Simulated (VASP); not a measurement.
Here is the system:

```xyz
3
Lattice="1.8517 -3.1914 0.0000 1.8517 3.1914 0.0000 0.0000 0.0000 5.9857" Properties=species:S:1:pos:R:3 pbc="T T T"
Zr     0.0000     0.0000     0.0000
Se     1.8517     1.0638     1.5263
Se     1.9177    -1.0638     4.4593
```

Computed with PBE GGA, VASP's PBE PAW potentials (set 64) (plane waves; VASP). Settings: 400 eV cut-off, 6×6×4 Γ-centred mesh, Gaussian smearing of 0.050 eV, potentials Zr_sv Se.

Give the stress tensor in GPa (positive for a compressed cell).

```
 8.69   0.78   1.69
 0.78   9.28  -0.09
 1.69  -0.09   9.70
```
The pressure is its mean diagonal, 9.22 GPa.

The compound is ZrSe2 in the 1T layered structure. The cell was not relaxed at this level, atoms are displaced from their ideal sites.
